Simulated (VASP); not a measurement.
A 62-atom supercell of CdTe (zinc blende) holds Cd vacancy with a neighbouring Te vacancy in charge state +1. It is relaxed twice, with the total moment held at 1 and at 3 μB. Calculation: PBE GGA, VASP's PBE PAW potentials (set 64) (plane waves; VASP). Settings: PREC = Normal, LREAL = Auto, ISYM = 0, NELECT = 557.0, EDIFF = 1E-5, 400 eV cut-off, 1×1×1 Γ-centred mesh, Gaussian smearing of 0.050 eV, potentials Cd Te.

The cell is charged, with a uniform compensating background. The supercell is sampled at Γ alone, which is coarse: total energies, pressure and levels can be off, energies of defects by several tenths of an eV.

**Question.** Which spin state lies lower, and by how much?

**Answer.** The state with 1 μB lies lower, by 0.62 eV.

The cell is a supercell with a defect, built from CdTe (zinc blende).
